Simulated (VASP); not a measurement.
# AgCl: screened Coulomb integrals of an active space by constrained RPA

AgCl, molecule in box, 2 atoms in the cell. PBE, constrained RPA for the effective Coulomb interaction; PAW potentials Cl_GW, Ag_GW (PBE set).

Target states: HOMO-1 to LUMO+1; Empty bands asked for: 150; Cutoff of the response function (eV): 100.

## Input

INCAR.step1:
```
SYSTEM = AgCl
ENCUT = 350
PREC = Accurate
ISMEAR = -1
SIGMA = 0.02
LASPH = .True.
EDIFF = 1E-7
GGA = PE
ALGO = Normal
NELM = 150
LWAVE = .True.
LCHARG = .False.
```

INCAR.step2, as INCAR.step1 but for:
```
- ALGO = Normal
- NELM = 150
+ ALGO = Exact
+ NELM = 1
+ NBANDS = 159
+ LOPTICS = .True.
```

INCAR.step3:
```
SYSTEM = AgCl
  ALGO = CRPA
  ENCUT = 350
  ENCUTGW = 100
  GGA = PE
  ISMEAR = -1
  LASPH = .True.
  LCHARG = .False.
  LOCALIZED_BASIS = BLOCH
  LWAVE = .False.
  NBANDS = 160
  NCRPA_BANDS = 8 9 10 11
  NTARGET_STATES = 8 9 10 11
  PREC = Accurate
  PRECFOCK = Fast
  SIGMA = 0.02
```

KPOINTS:
```
k-points
0
Gamma
  1 1 1
```

POSCAR:
```
AgCl
1.0
    7.4500000000      0.0000000000      0.0000000000
    0.0000000000      6.1900000000      0.0000000000
    0.0000000000      0.0000000000      6.4800000000
Cl Ag
1 1
Direct
    0.6305838900      0.4438691400      0.5754629600
    0.3694161100      0.5561308600      0.4245370400
```

Commands (each step's output is kept before the next begins):
```
cat potpaw_PBE.64/Cl_GW/POTCAR potpaw_PBE.64/Ag_GW/POTCAR > POTCAR
cp INCAR.step1 INCAR
mpirun -np 4 vasp_std > vasp.out
cp INCAR.step2 INCAR
mpirun -np 4 vasp_std > vasp.out
cp INCAR.step3 INCAR
mpirun -np 4 vasp_std > vasp.out
```

## Result

- Screened U within a state, mean (eV): 7.10
- Screened U' between states, mean (eV): 5.71
- Screened J (eV): 0.23
- Bare U within a state, mean (eV): 10.16
- Bare U' between states, mean (eV): 7.51
- Bare J (eV): 0.33

Target levels:

| Energy (eV) | Occupation |
|---|---|
| -5.09 | 1.00 |
| -5.08 | 1.00 |
| -2.83 | 0.00 |
| 0.91 | 0.00 |

Screened density-density integrals (eV):

| State | 1 | 2 | 3 | 4 |
|---|---|---|---|---|
| 1 | 8.18 | 7.22 | 5.52 | 5.30 |
| 2 | 7.22 | 8.19 | 5.51 | 5.19 |
| 3 | 5.52 | 5.51 | 6.33 | 5.51 |
| 4 | 5.30 | 5.19 | 5.51 | 5.70 |

Screened exchange integrals (eV):

| State | 1 | 2 | 3 | 4 |
|---|---|---|---|---|
| 1 | 8.18 | 0.47 | 0.12 | 0.10 |
| 2 | 0.47 | 8.19 | 0.13 | 0.03 |
| 3 | 0.12 | 0.13 | 6.33 | 0.52 |
| 4 | 0.10 | 0.03 | 0.52 | 5.70 |

Limits: the periodic box is only 6.19 Å wide at its narrowest and no larger one was tried.

VASP 6.6.1 took 127 s on 4 cores (Intel Xeon Platinum 8259CL @ 2.50GHz (Skylake/Cascade Lake)), a shared host.
